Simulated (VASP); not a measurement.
Computed with PBE GGA, VASP's PBE PAW potentials (set 64) (plane waves; VASP 6.6.1).

VASP input:

POSCAR:
```
HgSe
1
    0.0000000000     2.8848084645     2.8848084645
    2.8848084645     0.0000000000     2.8848084645
    2.8848084645     2.8848084645    -0.0000000000
Hg Se
1 1
Direct
  0.0000000000   0.0000000000   0.0000000000
  0.2500000000   0.2500000000   0.2500000000
```

### INCAR
```
SYSTEM = HgSe
PREC = Accurate
ENCUT = 500
EDIFF = 1E-6
NELM = 100
ALGO = Normal
LREAL = .FALSE.
LASPH = .TRUE.
ISMEAR = 1
SIGMA = 0.1
GGA = PE
LMAXMIX = 6
LWAVE = .FALSE.
LCHARG = .FALSE.
IBRION = 2
ISIF = 3
NSW = 40
EDIFFG = -0.02
PSTRESS = 200
```

**KPOINTS**
```
kpoints
0
gamma
 11 11 11
```

POTCAR, in this order: Hg Se (PBE.64 set). Program: vasp_std.

What VASP printed:

OSZICAR:
```
       N       E                     dE             d eps       ncg     rms          rms(c)
DAV:   1     0.116113654537E+03    0.11611E+03   -0.87856E+03  1464   0.123E+03
DAV:   2     0.710907655704E+00   -0.11540E+03   -0.10928E+03  1606   0.286E+02
DAV:   3    -0.373984163811E+01   -0.44507E+01   -0.44342E+01  1851   0.584E+01
DAV:   4    -0.376063158317E+01   -0.20790E-01   -0.20788E-01  1536   0.411E+00
DAV:   5    -0.376073299672E+01   -0.10141E-03   -0.10141E-03  1741   0.275E-01    0.125E+01
DAV:   6    -0.344735590957E+01    0.31338E+00   -0.61632E-01  1952   0.129E+01    0.890E+00
DAV:   7    -0.343024694514E+01    0.17109E-01   -0.20654E-01  1571   0.403E+00    0.286E+00
DAV:   8    -0.342775752126E+01    0.24894E-02   -0.31536E-02  1571   0.272E+00    0.300E-01
DAV:   9    -0.342753194995E+01    0.22557E-03   -0.29846E-03  1611   0.857E-01    0.126E-01
DAV:  10    -0.342754198316E+01   -0.10033E-04   -0.16561E-04  1581   0.186E-01    0.292E-02
DAV:  11    -0.342755486884E+01   -0.12886E-04   -0.33471E-05  1526   0.643E-02    0.987E-03
DAV:  12    -0.342755439233E+01    0.47650E-06   -0.83519E-06  1756   0.498E-02
   1 F= 0.25662196E+01 E0= 0.25661618E+01  d E =0.256622E+01
```

File OUTCAR:
```
------------------------ aborting loop because EDIFF is reached ----------------------------------------
  FORCE on cell =-STRESS in cart. coord.  units (eV):
  Direction    XX          YY          ZZ          XY          YZ          ZX
  --------------------------------------------------------------------------------------
  Total        5.9702274      5.9702274      5.9702274     -0.0000000      0.0000000      0.0000000
  in kB      199.2142996    199.2142996    199.2142996     -0.0000000      0.0000000      0.0000000
  external PRESSURE =      -0.7857004 kB  Pullay stress =     200.0000000 kB
  volume of cell :       48.02
      direct lattice vectors                 reciprocal lattice vectors
     0.000000000  2.884808464  2.884808464    -0.173321732  0.173321732  0.173321732
     2.884808464  0.000000000  2.884808464     0.173321732 -0.173321732  0.173321732
     2.884808464  2.884808464  0.000000000     0.173321732  0.173321732 -0.173321732
  FREE ENERGIE OF THE ION-ELECTRON SYSTEM (eV)
  ---------------------------------------------------
  free  energy   TOTEN  =        -3.4275543923 eV

  energy  without entropy=       -3.4277277906  energy(sigma->0) =       -3.42761219
  enthalpy is  TOTEN    =         2.5662195586 eV   P V=        5.9937739509

 reached required accuracy - stopping structural energy minimisation
```
(Selected blocks of OUTCAR.)

The compound is HgSe in the zinc blende structure. It was relaxed first under an external pressure of 20 GPa.
